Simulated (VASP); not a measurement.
OSZICAR of a VASP run on CsBr (CsCl type):

**OSZICAR**
```
       N       E                     dE             d eps       ncg     rms          rms(c)
DAV:   1     0.908794566406E+02    0.90879E+02   -0.64027E+03   480   0.108E+03
DAV:   2    -0.125948000913E+01   -0.92139E+02   -0.87100E+02   696   0.180E+02
DAV:   3    -0.768231106407E+01   -0.64228E+01   -0.64062E+01   600   0.551E+01
DAV:   4    -0.772797013206E+01   -0.45659E-01   -0.45637E-01   548   0.544E+00
DAV:   5    -0.772826912734E+01   -0.29900E-03   -0.29897E-03   592   0.427E-01    0.302E+00
DAV:   6    -0.253914392030E+01    0.51891E+01   -0.35623E+00   480   0.277E+01    0.126E+00
DAV:   7    -0.155024521307E+01    0.98890E+00   -0.14910E+00   492   0.164E+01    0.998E-01
DAV:   8    -0.172789171190E+01   -0.17765E+00   -0.12098E-01   552   0.319E+00    0.568E-01
DAV:   9    -0.212192229544E+01   -0.39403E+00   -0.84140E-01   480   0.882E+00    0.577E-01
DAV:  10    -0.178217352827E+01    0.33975E+00   -0.89361E-01   480   0.112E+01    0.239E-01
DAV:  11    -0.162086877751E+01    0.16130E+00   -0.19962E-01   480   0.621E+00    0.869E-02
DAV:  12    -0.176230483304E+01   -0.14144E+00   -0.10151E-01   480   0.423E+00    0.653E-02
DAV:  13    -0.177373070944E+01   -0.11426E-01   -0.10080E-02   504   0.126E+00    0.578E-02
DAV:  14    -0.176833216748E+01    0.53985E-02   -0.28577E-03   528   0.605E-01    0.476E-02
DAV:  15    -0.177646905708E+01   -0.81369E-02   -0.55096E-03   492   0.768E-01    0.924E-02
DAV:  16    -0.177016238018E+01    0.63067E-02   -0.60562E-03   480   0.997E-01    0.785E-02
DAV:  17    -0.177066584064E+01   -0.50346E-03   -0.34713E-04   544   0.217E-01    0.432E-02
DAV:  18    -0.177610628744E+01   -0.54404E-02   -0.24474E-03   480   0.639E-01    0.266E-02
DAV:  19    -0.177605070489E+01    0.55583E-04   -0.18909E-05   544   0.381E-02    0.281E-02
DAV:  20    -0.177615105910E+01   -0.10035E-03   -0.83673E-06   524   0.377E-02    0.274E-02
DAV:  21    -0.177613910780E+01    0.11951E-04   -0.38394E-06   548   0.257E-02    0.251E-02
DAV:  22    -0.177613145110E+01    0.76567E-05   -0.23106E-07   588   0.513E-03    0.249E-02
DAV:  23    -0.177643439930E+01   -0.30295E-03   -0.88415E-05   480   0.121E-01    0.282E-02
DAV:  24    -0.177657778809E+01   -0.14339E-03   -0.89912E-05   480   0.120E-01    0.196E-02
DAV:  25    -0.177658051482E+01   -0.27267E-05   -0.22882E-06   552   0.149E-02    0.149E-02
DAV:  26    -0.177658110755E+01   -0.59273E-06   -0.11059E-07   380   0.346E-03    0.134E-02
DAV:  27    -0.177658795577E+01   -0.68482E-05   -0.11524E-05   492   0.409E-02    0.530E-03
DAV:  28    -0.177658946506E+01   -0.15093E-05   -0.84646E-07   556   0.816E-03    0.298E-03
DAV:  29    -0.177658994975E+01   -0.48469E-06   -0.45546E-07   532   0.667E-03    0.171E-03
DAV:  30    -0.177659017816E+01   -0.22841E-06   -0.95870E-08   328   0.424E-03    0.532E-04
DAV:  31    -0.177659015714E+01    0.21018E-07   -0.93323E-09   256   0.113E-03
   1 F= -.17765902E+01 E0= -.17765902E+01  d E =-.106895E-15
```

Problem. Which electronic solver shows in the log?

Solution. It is blocked Davidson (ALGO = Normal, or the opening steps of other solvers). The INCAR had ALGO = Normal.

Problem. Can the final energy be trusted as converged?

Solution. The calculation finished and met its thresholds. It stopped with EDIFF = 1E-7, NELM = 100 (MS2 meta-GGA, plane waves, VASP's PBE PAW potentials (set 64)).

The compound is CsBr in the CsCl type structure. It was relaxed first.
